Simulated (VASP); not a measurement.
Method: PBE GGA, VASP's PBE PAW potentials (set 64) (plane waves; VASP).

The input files of a VASP run:

**INCAR**
```
ALGO = Normal
EDIFF = 1E-6
EDIFFG = -0.02
ENCUT = 620
GGA = PE
IBRION = 2
ISIF = 3
ISMEAR = 0
LASPH = .TRUE.
LCHARG = .FALSE.
LMAXMIX = 4
LREAL = .FALSE.
LWAVE = .FALSE.
NELM = 100
NSW = 40
PREC = Accurate
PSTRESS = 450
SIGMA = 0.05
SYSTEM = ZnF2
```

File KPOINTS:
```
K-points
0
Gamma
5 5 7
0 0 0
```

### POSCAR
```
ZnF2
1
    4.4333739521     0.0000000000     0.0000000000
    0.0000000000     4.4333739521     0.0000000000
    0.0000000000     0.0000000000     3.0802817057
Zn F
2 4
Direct
  0.0000000000   0.0000000000   0.0000000000
  0.5000000000   0.5000000000   0.5000000000
  0.3030504740   0.3030504740   0.0000000000
  0.8030504740   0.1969495260   0.5000000000
  0.1969495260   0.8030504740   0.5000000000
  0.6969495260   0.6969495260   0.0000000000
```

POTCAR, in this order: Zn F (PBE.64 set). Program: vasp_std.

The run wrote:

File OSZICAR:
```
...
DAV:  15    -0.222147391015E+02    0.27243E-06   -0.23536E-06  1302   0.447E-02
   1 F= -.52103475E+01 E0= -.52103475E+01  d E =-.521035E+01
       N       E                     dE             d eps       ncg     rms          rms(c)
DAV:   1    -0.306223991716E+02   -0.84077E+01   -0.17933E+02  1853   0.188E+02    0.271E+01
DAV:   2    -0.207801080046E+02    0.98423E+01   -0.35923E+01  2022   0.694E+01    0.912E+00
DAV:   3    -0.200232734122E+02    0.75683E+00   -0.13056E+00  1907   0.132E+01    0.403E+00
DAV:   4    -0.197909774391E+02    0.23230E+00   -0.20367E-01  2528   0.131E+01    0.573E-01
DAV:   5    -0.197965798238E+02   -0.56024E-02   -0.96246E-02  1572   0.337E+00    0.318E-01
DAV:   6    -0.197962450916E+02    0.33473E-03   -0.20693E-02  2328   0.185E+00    0.202E-01
DAV:   7    -0.197957490952E+02    0.49600E-03   -0.53360E-03  2326   0.138E+00    0.533E-02
DAV:   8    -0.197957760543E+02   -0.26959E-04   -0.55678E-04  1544   0.266E-01    0.448E-02
DAV:   9    -0.197957511356E+02    0.24919E-04   -0.16579E-04  1725   0.102E-01    0.521E-03
DAV:  10    -0.197957518673E+02   -0.73176E-06   -0.73770E-06  1550   0.430E-02
   2 F= -.50185443E+01 E0= -.50185443E+01  d E =0.191803E+00
       N       E                     dE             d eps       ncg     rms          rms(c)
DAV:   1    -0.249848137657E+02   -0.51891E+01   -0.63594E+01  1994   0.114E+02    0.149E+01
DAV:   2    -0.218290736201E+02    0.31557E+01   -0.94578E+00  1837   0.397E+01    0.565E+00
DAV:   3    -0.215074423121E+02    0.32163E+00   -0.60226E-01  1750   0.225E+01    0.279E+00
DAV:   4    -0.214332970620E+02    0.74145E-01   -0.14258E-01  2366   0.734E+00    0.395E-01
DAV:   5    -0.214356344922E+02   -0.23374E-02   -0.39185E-02  1586   0.184E+00    0.145E-01
DAV:   6    -0.214354086894E+02    0.22580E-03   -0.80245E-04  1740   0.233E-01    0.665E-02
DAV:   7    -0.214354651015E+02   -0.56412E-04   -0.55116E-05  2073   0.129E-01    0.381E-02
DAV:   8    -0.214354617006E+02    0.34008E-05   -0.84833E-05  2117   0.863E-02    0.452E-03
DAV:   9    -0.214354623257E+02   -0.62510E-06   -0.32878E-06  1479   0.154E-02
   3 F= -.53801084E+01 E0= -.53801084E+01  d E =-.169761E+00
       N       E                     dE             d eps       ncg     rms          rms(c)
DAV:   1    -0.214176275659E+02    0.17834E-01   -0.12522E-02  1847   0.160E+00    0.213E-01
DAV:   2    -0.214169863047E+02    0.64126E-03   -0.21004E-03  1833   0.581E-01    0.747E-02
DAV:   3    -0.214169284931E+02    0.57812E-04   -0.10846E-04  1876   0.260E-01    0.361E-02
DAV:   4    -0.214169143942E+02    0.14099E-04   -0.26192E-05  2241   0.109E-01    0.534E-03
DAV:   5    -0.214169148575E+02   -0.46335E-06   -0.68174E-06  1544   0.393E-02
   4 F= -.53801723E+01 E0= -.53801723E+01  d E =-.169825E+00
       N       E                     dE             d eps       ncg     rms          rms(c)
DAV:   1    -0.213986133105E+02    0.18301E-01   -0.12855E-02  1847   0.162E+00    0.217E-01
DAV:   2    -0.213979426818E+02    0.67063E-03   -0.21938E-03  1833   0.591E-01    0.761E-02
DAV:   3    -0.213978827972E+02    0.59885E-04   -0.11321E-04  1869   0.266E-01    0.368E-02
DAV:   4    -0.213978681893E+02    0.14608E-04   -0.27575E-05  2280   0.112E-01    0.550E-03
DAV:   5    -0.213978686715E+02   -0.48222E-06   -0.71253E-06  1545   0.402E-02
   5 F= -.53800949E+01 E0= -.53800949E+01  d E =-.169747E+00
       N       E                     dE             d eps       ncg     rms          rms(c)
DAV:   1    -0.213959748240E+02    0.18934E-02   -0.35612E-01  1488   0.473E+00    0.579E-01
DAV:   2    -0.213934021052E+02    0.25727E-02   -0.12565E-02  1789   0.146E+00    0.344E-01
DAV:   3    -0.213915950531E+02    0.18071E-02   -0.14374E-03  2364   0.547E-01    0.542E-02
DAV:   4    -0.213915954041E+02   -0.35107E-06   -0.37398E-04  1614   0.164E-01    0.190E-02
DAV:   5    -0.213915952770E+02    0.12714E-06   -0.20299E-05  1686   0.539E-02    0.603E-03
DAV:   6    -0.213915956054E+02   -0.32836E-06   -0.33263E-06  1476   0.214E-02
   6 F= -.53818678E+01 E0= -.53818678E+01  d E =-.177289E-02
       N       E                     dE             d eps       ncg     rms          rms(c)
DAV:   1    -0.213880677837E+02    0.35275E-02   -0.20281E-01  1488   0.357E+00    0.437E-01
DAV:   2    -0.213865984584E+02    0.14693E-02   -0.71651E-03  1789   0.110E+00    0.260E-01
DAV:   3    -0.213855688990E+02    0.10296E-02   -0.82003E-04  2364   0.413E-01    0.410E-02
DAV:   4    -0.213855688035E+02    0.95458E-07   -0.21264E-04  1629   0.125E-01    0.143E-02
DAV:   5    -0.213855687906E+02    0.12919E-07   -0.11607E-05  1684   0.391E-02    0.456E-03
DAV:   6    -0.213855689831E+02   -0.19251E-06   -0.16408E-06  1008   0.154E-02
   7 F= -.53821042E+01 E0= -.53821042E+01  d E =-.200928E-02
       N       E                     dE             d eps       ncg     rms          rms(c)
DAV:   1    -0.214296783664E+02   -0.44110E-01   -0.46409E-01  1488   0.598E+00    0.622E-01
DAV:   2    -0.214258640984E+02    0.38143E-02   -0.19321E-02  1726   0.149E+00    0.315E-01
DAV:   3    -0.214246810324E+02    0.11831E-02   -0.83639E-04  2017   0.608E-01    0.134E-01
DAV:   4    -0.214244622792E+02    0.21875E-03   -0.41992E-04  2244   0.229E-01    0.184E-02
DAV:   5    -0.214244641814E+02   -0.19022E-05   -0.43224E-05  1657   0.968E-02    0.783E-03
DAV:   6    -0.214244646992E+02   -0.51780E-06   -0.34963E-06  1506   0.304E-02
   8 F= -.53834150E+01 E0= -.53834150E+01  d E =-.131079E-02
       N       E                     dE             d eps       ncg     rms          rms(c)
DAV:   1    -0.214421934838E+02   -0.17729E-01   -0.90012E-02  1488   0.263E+00    0.274E-01
DAV:   2    -0.214414540030E+02    0.73948E-03   -0.37426E-03  1719   0.654E-01    0.139E-01
DAV:   3    -0.214412249272E+02    0.22908E-03   -0.16070E-04  2017   0.268E-01    0.592E-02
DAV:   4    -0.214411817915E+02    0.43136E-04   -0.81717E-05  2244   0.101E-01    0.809E-03
DAV:   5    -0.214411820892E+02   -0.29766E-06   -0.84343E-06  1553   0.430E-02
   9 F= -.53836073E+01 E0= -.53836073E+01  d E =-.150304E-02
       N       E                     dE             d eps       ncg     rms          rms(c)
DAV:   1    -0.213954023809E+02    0.45779E-01   -0.72902E-01  1488   0.771E+00    0.680E-01
DAV:   2    -0.213914858815E+02    0.39165E-02   -0.42639E-02  1712   0.195E+00    0.255E-01
DAV:   3    -0.213907359978E+02    0.74988E-03   -0.81577E-04  1753   0.955E-01    0.135E-01
DAV:   4    -0.213905203706E+02    0.21563E-03   -0.51486E-04  2405   0.363E-01    0.284E-02
DAV:   5    -0.213905218535E+02   -0.14829E-05   -0.98506E-05  1873   0.184E-01    0.867E-03
DAV:   6    -0.213905220642E+02   -0.21074E-06   -0.74617E-06  1624   0.532E-02
  10 F= -.53844517E+01 E0= -.53844517E+01  d E =-.844459E-03
       N       E                     dE             d eps       ncg     rms          rms(c)
DAV:   1    -0.213958110740E+02   -0.52892E-02   -0.74612E-03  1488   0.789E-01    0.670E-02
DAV:   2    -0.213957749789E+02    0.36095E-04   -0.42447E-04  1712   0.197E-01    0.254E-02
DAV:   3    -0.213957673557E+02    0.76232E-05   -0.77404E-06  1704   0.951E-02    0.135E-02
DAV:   4    -0.213957646975E+02    0.26582E-05   -0.36413E-06  1323   0.363E-02    0.241E-03
DAV:   5    -0.213957647475E+02   -0.50007E-07   -0.27187E-06  1136   0.277E-02
  11 F= -.53844638E+01 E0= -.53844638E+01  d E =-.856587E-03
       N       E                     dE             d eps       ncg     rms          rms(c)
DAV:   1    -0.213975658545E+02   -0.18012E-02   -0.88279E-04  1488   0.266E-01    0.239E-02
DAV:   2    -0.213975607689E+02    0.50856E-05   -0.51136E-05  1712   0.701E-02    0.895E-03
DAV:   3    -0.213975598274E+02    0.94147E-06   -0.88164E-07   849   0.334E-02
  12 F= -.53844632E+01 E0= -.53844632E+01  d E =-.855934E-03
```

OUTCAR:
```
------------------------ aborting loop because EDIFF is reached ----------------------------------------
  FORCE on cell =-STRESS in cart. coord.  units (eV):
  Direction    XX          YY          ZZ          XY          YZ          ZX
  --------------------------------------------------------------------------------------
  Total       15.9909663     15.9909663     16.0894432     -0.0000000      0.0000000      0.0000000
  in kB      449.3780943    449.3780943    452.1454900     -0.0000000      0.0000000      0.0000000
  external PRESSURE =       0.3005595 kB  Pullay stress =     450.0000000 kB
  volume of cell :       57.01
      direct lattice vectors                 reciprocal lattice vectors
     4.320477326  0.000000000  0.000000000     0.231455907 -0.000000000  0.000000000
     0.000000000  4.320477326  0.000000000    -0.000000000  0.231455907  0.000000000
     0.000000000  0.000000000  3.054287627     0.000000000  0.000000000  0.327408588
 POSITION                                       TOTAL-FORCE (eV/Angst)
 -----------------------------------------------------------------------------------
      0.00000      0.00000      0.00000         0.000000      0.000000      0.000000
      2.16024      2.16024      1.52714         0.000000      0.000000      0.000000
      1.31353      1.31353      0.00000        -0.002002     -0.002002      0.000000
      3.47377      0.84671      1.52714        -0.002002      0.002002     -0.000000
      0.84671      3.47377      1.52714         0.002002     -0.002002      0.000000
      3.00695      3.00695      0.00000         0.002002      0.002002     -0.000000
 -----------------------------------------------------------------------------------
    total drift:                                0.000000      0.000000      0.000000
  FREE ENERGIE OF THE ION-ELECTRON SYSTEM (eV)
  ---------------------------------------------------
  free  energy   TOTEN  =       -21.3975598274 eV

  energy  without entropy=      -21.3975598274  energy(sigma->0) =      -21.39755983
  enthalpy is  TOTEN    =        -5.3844631853 eV   P V=       16.0130966421

 reached required accuracy - stopping structural energy minimisation
```
(Selected blocks of OUTCAR.)

CONTCAR:
```
ZnF2
   1.00000000000000
     4.3204773255330347    0.0000000000000000    0.0000000000000000
     0.0000000000000000    4.3204773255330347    0.0000000000000000
     0.0000000000000000    0.0000000000000000    3.0542876271359378
  Zn              F
     2     4
Direct
     0.0000000000000000    0.0000000000000000    0.0000000000000000
     0.5000000000000000    0.5000000000000000    0.5000000000000000
     0.3040235273523222    0.3040235273523222    0.0000000000000000
     0.8040235273523221    0.1959764726476778    0.5000000000000000
     0.1959764726476778    0.8040235273523221    0.5000000000000000
     0.6959764726476779    0.6959764726476779    0.0000000000000000
```

Energy and stress use the plane-wave basis of the starting cell.

The compound is ZnF2 in the rutile structure. This run relaxes it under an external pressure of 45 GPa. Symmetry was kept, so distortions that lower it aren't found.
